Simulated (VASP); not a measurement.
An input for the unnamed code (written as the equivalent of a VASP run, and not itself run):

Unnamed-code input:
```yaml
crystal:
  lattice:
    - [4.9097300, 0.0000000, 0.0000000]
    - [0.0000000, 4.9097300, 0.0000000]
    - [0.0000000, 0.0000000, 4.9097300]
  atoms:
    - { symbol: Y, position: [0.0000000, 0.5000000, 0.5000000] }
    - { symbol: Y, position: [0.5000000, 0.0000000, 0.5000000] }
    - { symbol: Y, position: [0.5000000, 0.5000000, 0.0000000] }
    - { symbol: Tl, position: [0.0000000, 0.0000000, 0.0000000] }
    - { symbol: C, position: [0.5000000, 0.5000000, 0.5000000] }
kpoints:
  mp_grid: { grid: [6, 6, 6] }
hamiltonian:
  xc: lda
  pseudopotentials: { kind: paw }
magnetization: { noncollinear: true, spin_orbit: true }
scf:
  occupations: { method: fermi_dirac, width: 0.136 }
  max_iter: 100
output: { forces: true, stress: true, eigenvalues: true }
```

Task: Write the VASP files for the same calculation (LDA+SOC).

Result: Several could match; the one computed here: 
**KPOINTS**
```
Automatic mesh
0
Gamma
6 6 6
0 0 0
```

INCAR:
```
SYSTEM=Y3TlC
PREC=Accurate; ENCUT=400; LREAL=F
LASPH=T
EDIFF=1E-6; NELM=100; ALGO=Normal
LMAXMIX=4
ISMEAR=-1; SIGMA=0.136
GGA_COMPAT=F
MAGMOM=0.0 0.0 0.0 0.0 0.0 0.0 0.0 0.0 0.0 0.0 0.0 0.0 0.0 0.0 0.0
LSORBIT=T; LNONCOLLINEAR=T
ISIF=2
LWAVE=F; LCHARG=F; LORBIT=11
```

POSCAR:
```
Y3TlC
1
    4.9097300000     0.0000000000     0.0000000000
    0.0000000000     4.9097300000     0.0000000000
    0.0000000000     0.0000000000     4.9097300000
Y Tl C
3 1 1
Direct
  0.0000000000   0.5000000000   0.5000000000
  0.5000000000   0.0000000000   0.5000000000
  0.5000000000   0.5000000000   0.0000000000
  0.0000000000   0.0000000000   0.0000000000
  0.5000000000   0.5000000000   0.5000000000
```

POTCAR, in this order: Y_sv Tl_d C (LDA.64 set). Program: vasp_ncl.

The two are equivalent in intent, not identical: each code has its own PAW files, so the cut-off isn't converted (ENCUT is set for VASP's; basis.ecutwfc is left out, and the unnamed code then takes the one that its files recommend); the unnamed code stops its SCF on the density residual and VASP on the energy change (EDIFF); the unnamed code's lda is the Perdew-Wang form, while the LDA potentials of VASP carry Perdew-Zunger's.

The structure comes from a computed database's Y3TlC entry (Pm-3m); how it stands against other phases isn't given here. The cell was not relaxed at this level. The run is one of a series of settings (GGA_COMPAT = .FALSE., LNONCOLLINEAR = .TRUE., LSORBIT = .TRUE., MAGMOM = 0.0 0.0 0.0 0.0 0.0 0.0 0.0 0.0 0.0 0.0 0.0 0.0 0.0 0.0 0.0, program vasp_ncl against the base run), some of them coarse on purpose.
